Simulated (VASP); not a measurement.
Input:

```
CELL_PARAMETERS angstrom
      2.78273     0.00000     0.00000
      0.00000     2.78273     0.00000
      0.00000     0.00000     2.78273
ATOMIC_POSITIONS crystal
  Cr 0.00000 0.00000 0.00000
  Cr 0.50000 0.50000 0.50000
```

Method: PBEsol GGA, VASP's PBE PAW potentials (set 64) (plane waves; VASP). Settings: 500 eV cut-off, 13×13×13 Γ-centred mesh, first-order Methfessel-Paxton smearing of 0.10 eV, potentials Cr_pv.

Energy and stress use the plane-wave basis of the starting cell.

### Question
The ions, cell shape and volume at an external pressure of 20.0 GPa are relaxed. Give the cell that the relaxation ends in.

### Answer

```
CELL_PARAMETERS angstrom
      2.75625     0.00000     0.00000
      0.00000     2.75625     0.00000
      0.00000     0.00000     2.75625
ATOMIC_POSITIONS crystal
  Cr 0.00000 0.00000 0.00000
  Cr 0.50000 0.50000 0.50000
```
Space group Im-3m (229), at a tolerance of 0.03 Å.

### Question
How do energy and volume change from the first to the last step?

### Answer
The energy (σ→0) changes by +27.9 meV/atom and the volume by -2.8 %, in 3 ionic steps.

The crystal is bcc Cr, treated as non-magnetic, without its antiferromagnetic order. The starting cell is already compressed, with a calculated pressure of about 9.9 GPa, and this run relaxes it under an external pressure of 20 GPa. The changes are therefore not those from zero pressure. Symmetry was kept, so distortions that lower it aren't found. The run is not spin-polarised, so no magnetic state was tried.
